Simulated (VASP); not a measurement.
# LiH12ClO6 in VASP: notebook

Runs on LiH12ClO6. Level: PBEsol. Tasks: single point, molecular dynamics.

All numbers are computed with VASP 6.6.1; they aren't measurements. Logs are shortened: lines on timing, memory, paths and dates and some standing lists are left out, and cuts for length are marked.

## Step 1: The cell of the first run

The cell holds a disordered packing, 20 atoms: a = 6.269 Å, b = 6.269 Å, c = 6.269 Å, α = 90.00°, β = 90.00°, γ = 90.00°.

## Step 2: Single point, PBEsol

INCAR reads:

```
PREC     = Accurate       # precision mode
ENCUT    = 650            # plane-wave cutoff, eV
EDIFF    = 1E-6           # SCF threshold, eV
ISMEAR   = -1             # smearing method
SIGMA    = 0.05           # smearing width, eV
LREAL    = False          # projectors in reciprocal space
LASPH    = True           # aspherical terms in the spheres
NELM     = 120            # most SCF steps
ALGO     = Normal         # electronic algorithm
ISIF     = 2              # what is computed and relaxed
LWAVE    = False          # write WAVECAR
LCHARG   = True           # write CHGCAR
GGA      = PS             # functional
LELF     = True           # ELF
LVHAR    = True         
NBANDS   = 45             # bands
GGA_COMPAT= False
```

KPOINTS reads:

```
Automatic mesh
0
Gamma
  1 1 1
```

POSCAR reads:

```
LiH12ClO6
1.0
    6.2692210000      0.0000000000      0.0000000000
    0.0000000000      6.2692210000      0.0000000000
    0.0000000000      0.0000000000      6.2692210000
O H Li Cl
6 12 1 1
Direct
    0.7563459639      0.0729277210      0.5825763679
    0.2244138466      0.7523901295      0.4864878746
   -0.0050724005      0.9918935702      0.1857009029
    0.5298265925      0.2517378156      0.2039966369
    0.8495473361      0.4694363143      0.7236624774
    0.2239672202      0.2963845109      0.8779081165
    0.7033569242      0.0666749505      0.4325417783
    0.6770219139     -0.0293337880      0.6821740692
    0.3461355087      0.8424013127      0.4806338778
    0.1418358038      0.8325914815      0.3861085771
    0.1031069091      0.9993267106      0.0738847777
   -0.1282775005      0.8974799261      0.1293462138
    0.6113997257      0.3823441541      0.2031033840
    0.6136328581      0.1816972157      0.0948283686
    0.7471422686      0.5894193234      0.7561545525
    0.7832871102      0.3331514394      0.6637985804
    0.0683178979      0.2839746756      0.9142124675
    0.3215072495      0.2964802166      1.0066003416
    0.1496836688      0.4995836006      0.6337629508
    0.5862450853      0.7981852929     -0.0237350063
```

Potentials or basis: VASP PAW PBE potentials, release 64 (O, H, Li_sv, Cl).

Run with:

```console
$ cat potpaw_PBE.64/O/POTCAR potpaw_PBE.64/H/POTCAR potpaw_PBE.64/Li_sv/POTCAR potpaw_PBE.64/Cl/POTCAR > POTCAR
$ mpirun -np 1 vasp_gam > vasp.out
```

OUTCAR:

```text
PREC = Accurate
   ENCUT = 650
   EDIFF = 1E-6
   ISMEAR = -1
   LREAL = False
   LASPH = True
   NELM = 120
   ISIF = 2
   GGA = PS

 ion  position               nearest neighbor table
   1  0.756  0.073  0.583-   7 1.00   8 1.02
   2  0.224  0.752  0.486-   9 0.95  10 0.96  19 1.89
   3  0.995  0.992  0.186-  11 0.98  12 1.04
   4  0.530  0.252  0.204-  13 0.97  14 0.97
   5  0.850  0.469  0.724-  15 1.01  16 1.02  19 1.97
   6  0.224  0.296  0.878-  17 1.01  18 1.01  19 2.05
   7  0.703  0.067  0.433-   1 1.00
   8  0.677  0.971  0.682-   1 1.02
   9  0.346  0.842  0.481-   2 0.95
  10  0.142  0.833  0.386-   2 0.96
  11  0.103  0.999  0.074-   3 0.98
  12  0.872  0.897  0.129-   3 1.04
  13  0.611  0.382  0.203-   4 0.97
  14  0.614  0.182  0.095-   4 0.97
  15  0.747  0.589  0.756-   5 1.01
  16  0.783  0.333  0.664-   5 1.02
  17  0.068  0.284  0.914-   6 1.01
  18  0.322  0.296  0.007-   6 1.01
  19  0.150  0.500  0.634-   2 1.89   5 1.97   6 2.05
  20  0.586  0.798  0.976-

  LATTYP: Found a simple cubic cell.
 ALAT       =     6.2692210000

  Lattice vectors:

 A1 = (   6.2692210000,   0.0000000000,   0.0000000000)
 A2 = (   0.0000000000,   6.2692210000,   0.0000000000)
 A3 = (   0.0000000000,   0.0000000000,   6.2692210000)

Analysis of symmetry for initial positions (statically):
=====================================================================
 Subroutine PRICEL returns:
 Original cell was already a primitive cell.

 Routine SETGRP: Setting up the symmetry group for a
 simple cubic supercell.

 Subroutine GETGRP returns: Found  1 space group operations
 (whereof  1 operations were pure point group operations)
 out of a pool of 48 trial point group operations.

The static configuration has the point symmetry C_1 .

Analysis of symmetry for dynamics (positions and initial velocities):
=====================================================================
 Subroutine PRICEL returns:
 Original cell was already a primitive cell.

 Routine SETGRP: Setting up the symmetry group for a
 simple cubic supercell.

 Subroutine GETGRP returns: Found  1 space group operations
 (whereof  1 operations were pure point group operations)
 out of a pool of 48 trial point group operations.

The dynamic configuration has the point symmetry C_1 .

 Subroutine INISYM returns: Found  1 space group operations
 (whereof  1 operations are pure point group operations),
 and found     1 'primitive' translations

[... 109 lines left out ...]
   NSW    =      0    number of steps for IOM
   IBRION =     -1    ionic relax: 0-MD 1-quasi-New 2-CG
   NFREE  =      0    steps in history (QN), initial steepest desc. (CG)
   ISIF   =      2    stress and relaxation
   ISYM   =      2    0-nonsym 1-usesym 2-fastsym
   POTIM  = 0.5000    time-step for ionic-motion
   TEBEG  =    0.0;   TEEND  =   0.0 temperature during run
   PSTRESS=    0.0 pullay stress
   NELECT =      58.0000    total number of electrons
   NUPDOWN=      -1.0000    fix difference up-down
   EMIN   =  10.00;   EMAX   =-10.00  energy-range for DOS
   EFERMI =   0.00;   METHOD = LEGACY
   ISMEAR =    -1;   SIGMA  =   0.05  broadening in eV -4-tet -1-fermi 0-gaus
   EFERMI_NEDOS =   21; number of points for ismear=-14 and -15
   IALGO  =     38    algorithm
   IMIX   =      4    mixing-type and parameters
     AMIX     =   0.40;   BMIX     =  1.00
     AMIX_MAG =   1.60;   BMIX_MAG =  1.00
  volume/ion in A,a.u.               =      12.32        83.14
  Fermi-wavevector in a.u.,A,eV,Ry     =   1.010812  1.910159 13.901641  1.021742
  Thomas-Fermi vector in A             =   2.143824
   LORBIT       =      0    0 simple, 1 ext, 2 COOP (PROOUT), +10 PAW based schemes
   GGA     = PS    functional components
   LHFCALC =     F    Hartree Fock is set to
   AEXX    =    0.0000 exact exchange contribution
   IVDW    =     0    specifies the selected vdW correction
   LEPSILON=     F    determine dielectric tensor
   LRPA    =     F    only Hartree local field effects (RPA)
 non-spin polarized calculation
  energy-cutoff  :      650.00
  volume of cell :      246.40
 maximum number of plane-waves:      4586
 NGX is ok and might be reduce to    54
   NGX = 27   NGY = 27   NGZ = 27

 number of electron      58.0000004 magnetization

 Free energy of the ion-electron system (eV)
  ---------------------------------------------------
  ext. energy  EPLUGINS =         0.00000000
  ---------------------------------------------------
  free energy    TOTEN  =       -95.50459554 eV

  energy without entropy =      -95.50459554  energy(sigma->0) =      -95.50459554

 E-fermi :  -1.8366     XC(G=0):  -6.6058

 val. band max:       -3.2021125610   @ k =   0.0000   0.0000   0.0000
 cond. band min:       0.9926024937   @ k =   0.0000   0.0000   0.0000
 fundamental gap:      4.1947150548
 Fermi energy:        -1.8366002280

 k-point     1 :       0.0000    0.0000    0.0000
  band No.  band energies     occupation
      1     -45.7526      2.00000
      2     -22.8916      2.00000
      3     -22.6446      2.00000
      4     -21.7303      2.00000
      5     -21.5465      2.00000
      6     -21.4750      2.00000
[... 33 lines left out ...]
     40       6.7451      0.00000
     41       6.9105      0.00000
 [bands above 41 left out]

------------------------ aborting loop because EDIFF is reached ----------------------------------------

  FORCE on cell =-STRESS in cart. coord.  units (eV):
  Direction    XX          YY          ZZ          XY          YZ          ZX
  --------------------------------------------------------------------------------------
  -------------------------------------------------------------------------------------
  Total       -2.1888387     -2.2184225     -2.6866413     -0.9434884      1.3685441      0.1846133
  in kB      -14.2325789    -14.4249430    -17.4694622     -6.1348845      8.8987428      1.2004188
  external PRESSURE =     -15.3756614 kB  Pullay stress =       0.0000000 kB

 VOLUME and BASIS-vectors are now :
 -----------------------------------------------------------------------------
  energy-cutoff  :      650.00
  volume of cell :      246.40
      direct lattice vectors                 reciprocal lattice vectors
     6.269221000  0.000000000  0.000000000     0.159509451  0.000000000  0.000000000
     0.000000000  6.269221000  0.000000000     0.000000000  0.159509451  0.000000000
     0.000000000  0.000000000  6.269221000     0.000000000  0.000000000  0.159509451

 POSITION                                       TOTAL-FORCE (eV/Angst)
 -----------------------------------------------------------------------------------
      4.74170      0.45720      3.65230        -0.658822     -0.348017      0.132450
      1.40690      4.71690      3.04990         0.135705     -1.086896      0.702873
      6.23742      6.21840      1.16420        -0.829173     -0.785072      0.002921
      3.32160      1.57820      1.27890        -0.126988      0.164680     -0.038515
      5.32600      2.94300      4.53680        -0.007471     -0.198993     -0.402141
      1.40410      1.85810      5.50380        -0.495824      0.015275      0.048093
[... 12 lines left out ...]
      0.93840      3.13200      3.97320        -0.088533      0.052617      0.473994
      3.67530      5.00400      6.12042         0.255146      0.039577     -0.334106
 -----------------------------------------------------------------------------------
    total drift:                               -0.000296      0.000140     -0.000172

  FREE ENERGIE OF THE ION-ELECTRON SYSTEM (eV)
  ---------------------------------------------------
  free  energy   TOTEN  =       -95.5045955422 eV

  energy  without entropy=      -95.5045955422  energy(sigma->0) =      -95.50459554
```

Wall time 42 s (1 thread of Intel Xeon 8481C, shared host); peak memory 0.38 GiB.

What came out:

```yaml
Free_energy: -95.5046 eV
Pressure: -1.5 GPa
Largest_force: 2.396 eV/Å
```

Forces in eV/Å, atoms in the order of the input:
```
O   -0.659 -0.348  0.132
O    0.136 -1.087  0.703
O   -0.829 -0.785  0.003
O   -0.127  0.165 -0.039
O   -0.007 -0.199 -0.402
O   -0.496  0.015  0.048
H    0.056  0.006  0.972
H    0.463  0.748 -0.703
H    1.578  0.361  0.550
H   -1.912  0.631 -1.299
H   -0.028 -0.154 -0.266
H    0.940  0.757  0.029
H   -0.065  1.193  0.503
H    0.082 -1.367 -0.633
H    0.270 -0.862  0.167
H   -0.053  0.547  0.291
H    1.250  0.280  0.203
H   -0.765  0.006 -0.399
Li  -0.089  0.053  0.474
Cl   0.255  0.040 -0.334
```

Stress tensor (GPa, compression positive):
```
-1.42 -0.61  0.12
-0.61 -1.44  0.89
 0.12  0.89 -1.75
```

Levels at points of the mesh, in eV from the Fermi level:
| k point | band 25 | band 26 | band 27 | band 28 | band 29 | band 30 | band 31 | band 32 | band 33 | band 34 |
| --- | --- | --- | --- | --- | --- | --- | --- | --- | --- | --- |
| (0.00, 0.00, 0.00) | -2.16 | -2.05 | -1.64 | -1.42 | -1.37 | 2.83 | 5.67 | 6.00 | 6.52 | 6.73 |

Caveat: the k points lie up to 1.00 Å⁻¹ apart, too coarse for converged energies, forces and pressures; the PAW data sets were made with another functional, which shifts forces and pressure a little.

## Step 3: Molecular dynamics, PBEsol

INCAR reads:

```
SYSTEM = LiH12ClO6
ALGO     = Normal         ! electronic algorithm
EDIFF    = 1E-5           ! SCF threshold, eV
ENCUT    = 550            ! plane-wave cutoff, eV
GGA      = PS             ! functional
GGA_COMPAT= .FALSE.      
IBRION   = 0              ! ionic algorithm
ISIF     = 2              ! what is computed and relaxed
ISMEAR   = -1             ! smearing method
ISYM     = 0            
LANGEVIN_GAMMA= 20 20 20 20  
LASPH    = .TRUE.         ! aspherical terms in the spheres
LCHARG   = .FALSE.        ! write CHGCAR
LREAL    = .FALSE.        ! projectors in reciprocal space
LWAVE    = .FALSE.        ! write WAVECAR
MAXMIX   = 40           
MDALGO   = 3            
NELM     = 120            ! most SCF steps
NELMIN   = 4            
NSW      = 40             ! ionic steps
POTIM    = 0.5            ! step
PREC     = Normal         ! precision mode
RANDOM_SEED= 984941 0 0   
SIGMA    = 0.05           ! smearing width, eV
TEBEG    = 350.0        
TEEND    = 350.0
```

KPOINTS reads:

```
k-points
0
G
  1 1 1
  0 0 0
```

POSCAR reads:

```
LiH12ClO6
1.0
    6.2692210000      0.0000000000      0.0000000000
    0.0000000000      6.2692210000      0.0000000000
    0.0000000000      0.0000000000      6.2692210000
O H Li Cl
6 12 1 1
Direct
    0.7795675200      0.0465716900      0.5803220300
    0.2438928300      0.7213518900      0.4798960300
   -0.0080783400      0.9079260200      0.1701110400
    0.5177818800      0.2846165100      0.2195230400
    0.8134303100      0.4274002900      0.7201302900
    0.1830644700      0.3160456100      0.8696000700
    0.7036339500      0.0212615200      0.4462971900
    0.7178426900     -0.0564656500      0.6887062600
    0.3002021600      0.8474848300      0.5463830700
    0.1453158100      0.7706588100      0.3701566300
    0.0814947300      0.9669501100      0.0582496100
   -0.1206287000      0.8158327500      0.0962333700
    0.6145057500      0.3874617000      0.1436754200
    0.5322752800      0.1358389200      0.1894791500
    0.6904685000      0.5340926800      0.7350588700
    0.7897893900      0.2973139300      0.6196661700
    0.0357805500      0.3224853000      0.9050176300
    0.3019778100      0.2957258700      0.9820358900
    0.1018279600      0.5263368300      0.6341331600
    0.6067629200      0.7735623400     -0.0295991200
```

Potentials or basis: VASP PAW PBE potentials, release 64 (O, H, Li_sv, Cl).

Run with:

```console
$ cat potpaw_PBE.64/O/POTCAR potpaw_PBE.64/H/POTCAR potpaw_PBE.64/Li_sv/POTCAR potpaw_PBE.64/Cl/POTCAR > POTCAR
$ mpirun -np 1 vasp_gam > vasp.out
```

Wall time 6 min (1 thread of Intel Xeon (Emerald Rapids), shared host); peak memory 0.23 GiB.

The path:
| step | potential energy change (eV) | largest force (eV/Å) | pressure (GPa) | volume (Å³) | temperature (K) |
| --- | --- | --- | --- | --- | --- |
| 1 | 0.0000 | 3.2900 | -0.95 | 246.40 | 347 |
| 2 | -0.0313 | 3.7687 | -0.59 | 246.40 | 357 |
| 3 | -0.0626 | 3.8757 | -0.21 | 246.40 | 376 |
| 4 | -0.0909 | 3.4470 | 0.20 | 246.40 | 384 |
| 5 | -0.1041 | 2.7838 | 0.62 | 246.40 | 393 |
| 6 | -0.0935 | 2.5747 | 0.97 | 246.40 | 394 |
| 7 | -0.0679 | 3.0701 | 1.18 | 246.40 | 375 |
| 8 | -0.0591 | 3.2686 | 1.22 | 246.40 | 377 |
| 9 | -0.0822 | 3.2744 | 1.02 | 246.40 | 378 |
| 10 | -0.1233 | 2.9670 | 0.64 | 246.40 | 381 |
| 11 | -0.1713 | 2.4138 | 0.14 | 246.40 | 409 |
| 12 | -0.1992 | 2.1528 | -0.43 | 246.40 | 427 |
| 13 | -0.1973 | 2.1596 | -0.96 | 246.40 | 423 |
| 14 | -0.1736 | 2.1990 | -1.36 | 246.40 | 410 |
| 15 | -0.1345 | 2.5271 | -1.62 | 246.40 | 387 |
| 16 | -0.0895 | 2.7581 | -1.70 | 246.40 | 373 |
| 17 | -0.0421 | 2.9157 | -1.67 | 246.40 | 362 |
| 18 | 0.0082 | 2.9923 | -1.53 | 246.40 | 339 |
| 19 | 0.0452 | 3.0535 | -1.30 | 246.40 | 329 |
| 20 | 0.0635 | 3.0392 | -1.06 | 246.40 | 331 |
| 21 | 0.0557 | 2.8699 | -0.66 | 246.40 | 327 |
| 22 | 0.0371 | 2.5410 | -0.18 | 246.40 | 329 |
| 23 | 0.0070 | 2.0867 | 0.33 | 246.40 | 338 |
| 24 | -0.0109 | 1.8963 | 0.74 | 246.40 | 340 |
| 25 | -0.0125 | 1.9745 | 1.06 | 246.40 | 328 |
| 26 | -0.0053 | 2.6710 | 1.27 | 246.40 | 319 |
| 27 | -0.0112 | 3.1180 | 1.31 | 246.40 | 332 |
| 28 | -0.0410 | 2.9867 | 1.21 | 246.40 | 353 |
| 29 | -0.0846 | 2.4465 | 0.98 | 246.40 | 367 |
| 30 | -0.1304 | 2.6721 | 0.72 | 246.40 | 374 |
| 31 | -0.1541 | 3.1772 | 0.37 | 246.40 | 375 |
| 32 | -0.1561 | 3.5820 | 0.02 | 246.40 | 378 |
| 33 | -0.1322 | 3.8011 | -0.29 | 246.40 | 357 |
| 34 | -0.1072 | 3.7295 | -0.60 | 246.40 | 328 |
| 35 | -0.0946 | 3.3489 | -0.84 | 246.40 | 321 |
| 36 | -0.0852 | 2.7889 | -0.95 | 246.40 | 315 |
| 37 | -0.0897 | 2.7096 | -0.90 | 246.40 | 310 |
| 38 | -0.0873 | 3.0400 | -0.76 | 246.40 | 302 |
| 39 | -0.0886 | 3.2894 | -0.56 | 246.40 | 293 |
| 40 | -0.1009 | 3.3398 | -0.28 | 246.40 | 295 |

Caveat: the k points lie up to 1.00 Å⁻¹ apart, too coarse for converged energies, forces and pressures; the cutoff is under 1.25 times the usual one of these potentials, so pressure, stress and relaxed cells hold a basis-set (Pulay) error; the PAW data sets were made with another functional, which shifts forces and pressure a little.

## Step 4: Molecular dynamics, PBEsol

INCAR reads:

```
  ALGO = Normal
  EDIFF = 1E-5
  ENCUT = 550
  GGA = PS
  GGA_COMPAT = False
  IBRION = 0
  ISIF = 2
  ISMEAR = -1
  ISYM = 0
  LANGEVIN_GAMMA = 20 20 20 20
  LASPH = True
  LCHARG = False
  LREAL = False
  LWAVE = False
  MAXMIX = 40
  MDALGO = 3
  NELM = 120
  NELMIN = 4
  NSW = 40
  POTIM = 0.5
  PREC = Normal
  RANDOM_SEED = 229169 0 0
  SIGMA = 0.05
  TEBEG = 350.0
  TEEND = 350.0
```

KPOINTS reads:

```
k-points
0
Gamma
  1 1 1
```

POSCAR reads:

```
LiH12ClO6
1.0
    6.2692210000      0.0000000000      0.0000000000
    0.0000000000      6.2692210000      0.0000000000
    0.0000000000      0.0000000000      6.2692210000
O H Li Cl
6 12 1 1
Direct
    0.7553272600      0.1055930500      0.6036573100
    0.2067869700      0.7883437200      0.5314689000
   -0.0000160500      0.9491917400      0.1830449800
    0.5009620000      0.2204678800      0.1901198900
    0.8691421000      0.4693482900      0.7591825300
    0.2236460000      0.2861974100      0.8706587900
    0.6759427500      0.0988190100      0.4685259900
    0.6880741400      0.0009820800      0.7024194700
    0.2417634600      0.9163022200      0.6127760400
    0.1239103500      0.8404406200      0.4058579900
    0.0980737000      0.9883449000      0.0679585600
   -0.1249101000      0.8866542200      0.1081573000
    0.6091257800      0.3267732600      0.1571935300
    0.5448255600      0.0873408600      0.1141881600
    0.7594299200      0.5745483100      0.8026327400
    0.8003776600      0.3380666300      0.6951677900
    0.0765194700      0.3129365500      0.9190891700
    0.3171118100      0.2800604800      0.9998921700
    0.1606093500      0.5352425900      0.6884036100
    0.5776327800      0.8051719800     -0.0544750100
```

Run with:

```console
$ cat potpaw_PBE.64/O/POTCAR potpaw_PBE.64/H/POTCAR potpaw_PBE.64/Li_sv/POTCAR potpaw_PBE.64/Cl/POTCAR > POTCAR
$ mpirun -np 1 vasp_gam > vasp.out
```

It took 2.8 min on 1 thread of Intel Xeon 8481C, shared host; peak memory 0.24 GiB.

Step by step:
```tsv
step	potential energy change (eV)	largest force (eV/Å)	pressure (GPa)	volume (Å³)	temperature (K)
1	0.0000	0.2982	-0.28	246.40	351
2	0.0190	0.6273	-0.84	246.40	352
3	0.0858	1.2094	-1.31	246.40	331
4	0.1700	1.5942	-1.71	246.40	299
5	0.2489	1.7959	-2.09	246.40	277
6	0.3105	1.8411	-2.42	246.40	261
7	0.3382	1.7593	-2.61	246.40	251
8	0.3367	1.7875	-2.76	246.40	249
9	0.3121	1.7894	-2.76	246.40	254
10	0.2767	1.7762	-2.58	246.40	266
11	0.2468	1.7413	-2.27	246.40	292
12	0.2341	1.6761	-1.75	246.40	313
13	0.2453	2.0061	-1.09	246.40	315
14	0.2787	2.3705	-0.38	246.40	309
15	0.3095	2.4520	0.31	246.40	292
16	0.3289	2.3851	0.87	246.40	275
17	0.3282	2.2666	1.28	246.40	275
18	0.3130	2.1049	1.47	246.40	283
19	0.3026	1.8441	1.50	246.40	285
20	0.3127	2.5068	1.40	246.40	280
21	0.3375	3.2360	1.15	246.40	271
22	0.3721	3.5891	0.78	246.40	259
23	0.4002	3.6019	0.30	246.40	245
24	0.4095	3.2280	-0.25	246.40	233
25	0.3960	2.5414	-0.77	246.40	230
26	0.3762	1.8538	-1.27	246.40	236
27	0.3573	1.3791	-1.64	246.40	245
28	0.3393	1.3540	-1.74	246.40	255
29	0.3410	1.2669	-1.73	246.40	257
30	0.3613	1.2726	-1.63	246.40	251
31	0.3873	1.5304	-1.36	246.40	243
32	0.4162	1.8413	-1.03	246.40	236
33	0.4370	2.0613	-0.62	246.40	231
34	0.4563	2.1787	-0.17	246.40	224
35	0.4789	2.1354	0.27	246.40	217
36	0.4996	1.9812	0.62	246.40	222
37	0.5136	2.4143	0.90	246.40	229
38	0.5052	2.7188	0.98	246.40	235
39	0.4771	2.6502	0.94	246.40	242
40	0.4384	2.3103	0.82	246.40	260
```

Caveat: the k points lie up to 1.00 Å⁻¹ apart, too coarse for converged energies, forces and pressures; the cutoff is under 1.25 times the usual one of these potentials, so pressure, stress and relaxed cells hold a basis-set (Pulay) error; the PAW data sets were made with another functional, which shifts forces and pressure a little.

[end of part 1 of 3]
